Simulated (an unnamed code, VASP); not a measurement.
SiB2 in VASP and in the unnamed code

```
Si B
1.0
     3.10990    0.00000    0.00000
    -1.55495    2.69325    0.00000
     0.00000    0.00000    3.73862
Si B
1 2
Direct
  0.00000 0.00000 0.15744
  0.33333 0.66667 0.00000
  0.66667 0.33333 0.00000
```

Alike in both runs: task relaxation of cell and atoms; functional PBE; dispersion D3(BJ); k mesh 6 × 6 × 6; occupations gaussian, width 0.1 eV; no spin polarisation.

```csv
,VASP,unnamed code
version,VASP 6.6.1,unnamed code
potentials or method,"VASP PAW PBE potentials, release 64 (Si, B)","scalar-relativistic, plane waves, PAW"
plane-wave cutoff (eV),600,420
valence electrons in the cell,10,10
```

|  | VASP | unnamed code | unnamed code less VASP |
| --- | --- | --- | --- |
| gap on the k mesh at the Fermi level, each at its own relaxed structure (eV) | none | none | - |
| relaxed volume (Å³/atom) | 8.74 | 8.72 | -0.022 |
| relaxed cell length with the largest relative difference (Å) | 3.465 | 3.461 | -0.0044 |
| energy change over the relaxation (meV/atom) | -1102 | -1107 | -4.5 |

A gap of «none» marks a metal or a gap that the smearing closes.

Caveats: the k mesh is coarse (spacing up to 0.39 Å⁻¹), so the values aren't converged; the volume moved by over 15 %.

Run times:

|  | VASP | unnamed code |
| --- | --- | --- |
| wall time | not given | 8.2 s |
| run on | 1 core | 1 thread |
| processor | AMD EPYC 9R45 (Zen 5) | Intel Xeon 6975P-C (Granite Rapids) |
| launch command | `mpirun -np 1 vasp_std > vasp.out` | `dft run input.yaml --threads 1 --pin off --max-ram 2048MiB --backend cpu --events-out ev --progress --plain --runs-dir out` |

Each run was timed once on a shared host, so it is rough. The unnamed code's time covers its whole relaxation, of 12 steps. The unnamed code was a development build.
